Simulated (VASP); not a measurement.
Given:

```xyz
2
Lattice="1.3596 -2.4255 0.0000 1.3596 2.4255 0.0000 0.0000 0.0000 4.2856" Properties=species:S:1:pos:R:3 pbc="T T T"
Ru     1.3596     0.8085     1.0714
Ru     1.3596    -0.8085     3.2142
```

All values below come from PBE GGA, VASP's PBE PAW potentials (set 64) (plane waves; VASP). Numerical set-up: 480 eV cut-off, 14×14×8 Γ-centred mesh, first-order Methfessel-Paxton smearing of 0.10 eV, potentials Ru_pv.

### Question
Which forces act on the atoms, in eV/Å?

### Answer

```csv
atom,Fx,Fy,Fz
Ru1,0.000,-0.097,0.000
Ru2,0.000,0.097,0.000
```

### Question
Give the stress tensor in GPa (positive for a compressed cell).

### Answer

```
 -4.02    0.00    0.00
  0.00  -14.18    0.00
  0.00    0.00   -3.64
```
The pressure is its mean diagonal, -7.28 GPa.

The compound is Ru in the hcp structure. This cell was strained or had an atom moved on purpose.
